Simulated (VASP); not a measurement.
VASP runs on SnTe (rock salt) share one base input (PBE GGA, plane waves, VASP's PBE PAW potentials (set 64)) and change the settings named in each case.

INCAR:
```
SYSTEM = SnTe
PREC = Accurate; ENCUT = 400; LREAL = .False.
LASPH = .True.
EDIFF = 1E-6; NELM = 100; ALGO = Normal
LMAXMIX = 4
ISMEAR = 0; SIGMA = 0.05
GGA = PE
ISIF = 2
LWAVE = .False.; LCHARG = .False.
```

KPOINTS:
```
Automatic mesh
0
Gamma
7 7 7
0 0 0
```

**POSCAR**
```
SnTe
1
    0.0000000000     3.1600000000     3.1600000000
    3.1600000000     0.0000000000     3.1600000000
    3.1600000000     3.1600000000     0.0000000000
Sn Te
1 1
Direct
  0.0000000000   0.0000000000   0.0000000000
  0.5000000000   0.5000000000   0.5000000000
```

POTCAR, in this order: Sn_d Te (PBE.64 set). Program: vasp_std.

| change | E(σ→0) (eV/atom) | −TS (eV) |
|---|---|---|
| base run | -3.7770 | 0.0000 |
| NELECT = 19.5 | -5.3143 | -0.0043 |
| NELECT = 19.9 | -4.1028 | -0.0019 |
| NELECT = 19.98 | (withheld) | -0.0006 |
| NELECT = 20.02 | -3.7046 | -0.0007 |
| NELECT = 20.1 | -3.4126 | -0.0024 |
| NELECT = 20.5 | -1.9318 | -0.0038 |

Problem. One entry is withheld; supply it.

Solution. 
- NELECT = 19.98, E(σ→0) (eV/atom): -3.8432

Charged cells carry a uniform compensating background. Their energies depend on where the zero of the average potential is set, so the fall in energy as electrons are removed doesn't mean that the charged crystal is more stable. The 7 7 7 mesh misses the L point, where the band edges lie, so −TS at small charges depends on the mesh. Unless said otherwise, spin-orbit coupling is left out, though it shifts the bands of the heavy elements here.

Left out are runs that ran out of time, are held back, or changed the cell or the kind of run, fixed moments of cells without a moment, rows past the twelfth, gaps on odd meshes, pressures of charged cells and columns that move by less than the noise.

The compound is SnTe in the rock salt structure, which distorts at low temperature. The cell was not relaxed at this level.
